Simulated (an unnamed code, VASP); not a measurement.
## Te2W in VASP and in the unnamed code

INCAR

```
ALGO = Normal
DIPOL = 0.5 0.5 0.370
EDIFF = 1E-7
ENCUT = 520
GGA = PS
IDIPOL = 3
ISIF = 2
ISMEAR = 0
LASPH = True
LCHARG = True
LDIPOL = True
LELF = True
LREAL = False
LVACPOTAV = True
LVHAR = True
LWAVE = False
NBANDS = 20
NELM = 100
PREC = Accurate
SIGMA = 0.04
```

KPOINTS

```
k-points
0
Gamma
  12 12 1
```

File POSCAR:

```
Te2W
1.0
    3.4112733953      0.0000000000      0.0000000000
   -1.7056366976      2.9542494195      0.0000000000
    0.0000000000      0.0000000000     25.3200000000
Te W
2 1
Direct
    0.6666666667      0.3333333333      0.2968080505
    0.6666666667      0.3333333333      0.4422085342
    0.3333333333      0.6666666667      0.3695732991
```

Input for the unnamed code:

```yaml
crystal:
  lattice:
    - [3.4112733953, 0.0, 0.0]
    - [-1.7056366976, 2.9542494195, 0.0]
    - [0.0, 0.0, 25.32]
  atoms:
    - { symbol: Te, position: [0.6666666667, 0.3333333333, 0.2968080505] }
    - { symbol: W, position: [0.3333333333, 0.6666666667, 0.3695732991] }
    - { symbol: Te, position: [0.6666666667, 0.3333333333, 0.4422085342] }
basis:
  ecutwfc: 420
kpoints:
  mp_grid: { grid: [12, 12, 1] }
hamiltonian:
  xc: pbesol
  pseudopotentials: { kind: paw, paw: { folder: soft_1 } }
scf:
  occupations: { method: gaussian, width: 0.04 }
  n_extra_bands: 7
  max_iter: 160
output:
  forces: true
  eigenvalues: true
  write_density: true
  write_potential: true
  elf: true
  volumetric_format: npy
efield:
  axis: 3
  dipole_correction: true
```

Alike in both runs: task single point; functional PBEsol; k mesh 12 × 12 × 1; occupations gaussian, width 0.04 eV; no spin polarisation.

|  | VASP | unnamed code |
| --- | --- | --- |
| version | VASP 6.6.1 | unnamed code |
| potentials or method | VASP PAW PBE potentials, release 64 (Te, W_sv) | scalar-relativistic, plane waves, PAW |
| plane-wave cutoff (eV) | 520 | 420 |
| valence electrons in the cell | 26 | 46 |

```csv
,VASP,unnamed code,unnamed code less VASP
gap on the k mesh at the Fermi level (eV),1.27,1.27,-0.004
least direct gap on the mesh (eV),1.51,1.51,+0.005
rms of the force components (eV/Å),0.059,0.042,-0.0175
```

The two sets of potentials don't hold the same shells in valence. The unnamed code warned: «pseudo_functional_mismatch».

Caveats: the PAW data sets were made with another functional, which shifts forces and pressure a little (VASP); spin-orbit coupling is left out, which moves the levels of the heavy elements.

Run times:

- unnamed code: 7.6 s of wall time on 2 threads of an Intel Xeon 6975P-C (Granite Rapids), started by `dft run input.yaml --threads 2 --pin off --max-ram 5120MiB --backend cpu --events-out ev --progress --plain --runs-dir out`.

Each run was timed once on a shared host, so it is rough. A time includes anything else that the run computed. The unnamed code was a development build. These times show the scale of the cost.
